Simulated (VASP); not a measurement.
These are optB88-vdW, VASP's PBE PAW potentials (set 64) (plane waves; VASP 6.6.1) values and carry that method's errors.

The input files of a VASP run:

### POSCAR
```
GaN
1.0
  1.6061609507  -2.7819523328   0.0000000000
  1.6061609507   2.7819523328   0.0000000000
  0.0000000000   0.0000000000   5.2329037651
Ga N
2 2
Cartesian
  1.6061609507  -0.9273192989   2.6171875477
  1.6061609507   0.9273192989   0.0007356652
  1.6061609507  -0.9273192989   4.5885209368
  1.6061609507   0.9273192989   1.9720690543
```

INCAR:
```
PARAM1 = 0.1833333333
ISMEAR = 0   # Gaussian
NELM = 100   # most electronic steps
GGA = BO
SIGMA = 0.05   # width (eV)
LREAL = .FALSE.   # projection in real space or not
IBRION = 2   # conjugate gradients
LWAVE = .FALSE.
ENCUT = 520   # plane-wave cut-off (eV)
ALGO = Normal   # blocked Davidson
SYSTEM = GaN
PARAM2 = 0.22
EDIFF = 1E-6   # SCF stop (eV)
LASPH = .TRUE.   # aspherical one-centre terms
AGGAC = 0.0
PREC = Accurate
EDIFFG = -0.02
LCHARG = .FALSE.
LUSE_VDW = .TRUE.
ISIF = 3   # ions, shape and volume
LMAXMIX = 4   # l cut-off of mixed one-centre charges
NSW = 60   # most ionic steps
```

File KPOINTS:
```
Automatic mesh
0
Gamma
7 7 4
0 0 0
```

POTCAR, in this order: Ga_d N (PBE.64 set). Program: vasp_std.

Output of the run:

File OUTCAR:
```
 ion  position               nearest neighbor table
   1  0.667  0.333  0.500-   4 1.96   4 1.96   4 1.96   3 1.97
   2  0.333  0.667  0.000-   3 1.96   3 1.96   3 1.96   4 1.97
   3  0.667  0.333  0.877-   2 1.96   2 1.96   2 1.96   1 1.97
   4  0.333  0.667  0.377-   1 1.96   1 1.96   1 1.96   2 1.97
  LATTYP: Found a hexagonal cell.
 ALAT       =     3.2123218677
 C/A-ratio  =     1.6290097881
 Subroutine PRICEL returns:
 Original cell was already a primitive cell.
 Subroutine GETGRP returns: Found 12 space group operations
The static configuration has the point symmetry C_3v.
 The point group associated with its full space group is C_6v.
The dynamic configuration has the point symmetry C_3v.
 Subroutine INISYM returns: Found 12 space group operations
 Subroutine IBZKPT returns following result:
 Found     24 irreducible k-points:

 Following reciprocal coordinates:
            Coordinates               Weight
  0.000000  0.000000  0.000000      1.000000
  0.142857  0.000000  0.000000      6.000000
  0.285714  0.000000  0.000000      6.000000
  0.428571 -0.000000  0.000000      6.000000
  0.142857  0.142857  0.000000      6.000000
  0.285714  0.142857  0.000000     12.000000
  0.428571  0.142857  0.000000      6.000000
  0.285714  0.285714  0.000000      6.000000
  0.000000  0.000000  0.250000      2.000000
  0.142857  0.000000  0.250000     12.000000
  0.285714  0.000000  0.250000     12.000000
  0.428571 -0.000000  0.250000     12.000000
  0.142857  0.142857  0.250000     12.000000
  0.285714  0.142857  0.250000     24.000000
  0.428571  0.142857  0.250000     12.000000
  0.285714  0.285714  0.250000     12.000000
  0.000000  0.000000  0.500000      1.000000
  0.142857  0.000000  0.500000      6.000000
  0.285714  0.000000  0.500000      6.000000
  0.428571 -0.000000  0.500000      6.000000
  0.142857  0.142857  0.500000      6.000000
  0.285714  0.142857  0.500000     12.000000
  0.428571  0.142857  0.500000      6.000000
  0.285714  0.285714  0.500000      6.000000
   k-points           NKPTS =     24   k-points in BZ     NKDIM =     24   number of bands    NBANDS=     22
   number of dos      NEDOS =    301   number of ions     NIONS =      4
   total plane-waves  NPLWV =  23040
   dimension x,y,z NGX =    24 NGY =   24 NGZ =   40
   dimension x,y,z NGXF=    48 NGYF=   48 NGZF=   80
   ions per type =               2   2
   PREC   = accura    normal or accurate (medium, high low for compatibility)
   ISTART =      0    job   : 0-new  1-cont  2-samecut
   ICHARG =      2    charge: 1-file 2-atom 10-const
   ISPIN  =      1    spin polarized calculation?
   LNONCOLLINEAR =      F non collinear calculations
   LSORBIT =      F    spin-orbit coupling
   INIWAV =      1    electr: 0-lowe 1-rand  2-diag
   ENCUT  =  520.0 eV  38.22 Ry    6.18 a.u.   5.97  5.97  9.73*2*pi/ulx,y,z
   NELM   =    100;   NELMIN=  2; NELMDL= -5     # of ELM steps
   EDIFF  = 0.1E-05   stopping-criterion for ELM
   LREAL  =      F    real-space projection
   NLSPLINE    = F    spline interpolate recip. space projectors
   LMAXMIX     =    4 max onsite mixed and CHGCAR
   VOSKOWN=      0    Vosko Wilk Nusair interpolation
   EDIFFG = -.2E-01   stopping-criterion for IOM
   NSW    =     60    number of steps for IOM
   NBLOCK =      1;   KBLOCK =     60    inner block; outer block
   IBRION =      2    ionic relax: 0-MD 1-quasi-New 2-CG
   NFREE  =      1    steps in history (QN), initial steepest desc. (CG)
   ISIF   =      3    stress and relaxation
   ISYM   =      2    0-nonsym 1-usesym 2-fastsym
   TEIN   =    0.0    initial temperature
   TEBEG  =    0.0;   TEEND  =   0.0 temperature during run
   SMASS  =  -3.00    Nose mass-parameter (am)
   PSTRESS=    0.0 pullay stress
...
```

**OSZICAR**
```
       N       E                     dE             d eps       ncg     rms          rms(c)
DAV:   1     0.291191864058E+03    0.29119E+03   -0.18685E+04  1088   0.303E+03
DAV:   2     0.177390623058E+02   -0.27345E+03   -0.26624E+03  1180   0.541E+02
DAV:   3    -0.178498841232E+02   -0.35589E+02   -0.34915E+02  1248   0.155E+02
DAV:   4    -0.192148994743E+02   -0.13650E+01   -0.13618E+01  1476   0.329E+01
DAV:   5    -0.192381469542E+02   -0.23247E-01   -0.23242E-01  1168   0.372E+00    0.114E+01
DAV:   6    -0.148041409000E+02    0.44340E+01   -0.17133E+01  1866   0.575E+01    0.305E+00
DAV:   7    -0.149296225051E+02   -0.12548E+00   -0.18424E+00  1164   0.118E+01    0.266E+00
DAV:   8    -0.149197828182E+02    0.98397E-02   -0.30171E-01  1808   0.814E+00    0.846E-01
DAV:   9    -0.148982147711E+02    0.21568E-01   -0.11795E-01  1890   0.556E+00    0.369E-01
DAV:  10    -0.148991954875E+02   -0.98072E-03   -0.59863E-03  1240   0.814E-01    0.172E-01
DAV:  11    -0.148990016468E+02    0.19384E-03   -0.14585E-03  1572   0.738E-01    0.292E-02
DAV:  12    -0.148990094779E+02   -0.78310E-05   -0.21729E-04  1198   0.108E-01    0.109E-02
DAV:  13    -0.148990091496E+02    0.32823E-06   -0.32146E-05  1460   0.134E-01    0.583E-03
DAV:  14    -0.148990087097E+02    0.43989E-06   -0.43833E-06  1190   0.535E-02
   1 F= -.14899009E+02 E0= -.14899009E+02  d E =-.148990E+02
```

OUTCAR:
```
------------------------ aborting loop because EDIFF is reached ----------------------------------------
  FORCE on cell =-STRESS in cart. coord.  units (eV):
  Direction    XX          YY          ZZ          XY          YZ          ZX
  --------------------------------------------------------------------------------------
  Total       -0.0383538     -0.0383538      0.0475185      0.0000000      0.0000000      0.0000000
  in kB       -1.3140368     -1.3140368      1.6280288      0.0000000      0.0000000      0.0000000
  external PRESSURE =      -0.3333482 kB  Pullay stress =       0.0000000 kB
  volume of cell :       46.76
      direct lattice vectors                 reciprocal lattice vectors
     1.606160951 -2.781952333  0.000000000     0.311301305 -0.179729895  0.000000000
     1.606160951  2.781952333  0.000000000     0.311301305  0.179729895  0.000000000
     0.000000000  0.000000000  5.232903765     0.000000000  0.000000000  0.191098489
  FREE ENERGIE OF THE ION-ELECTRON SYSTEM (eV)
  ---------------------------------------------------
  free  energy   TOTEN  =       -14.8990087097 eV

  energy  without entropy=      -14.8990087097  energy(sigma->0) =      -14.89900871

 reached required accuracy - stopping structural energy minimisation
```
(Selected blocks of OUTCAR.)

The compound is GaN in the wurtzite structure. It was relaxed first. The start is the result of an earlier pass.
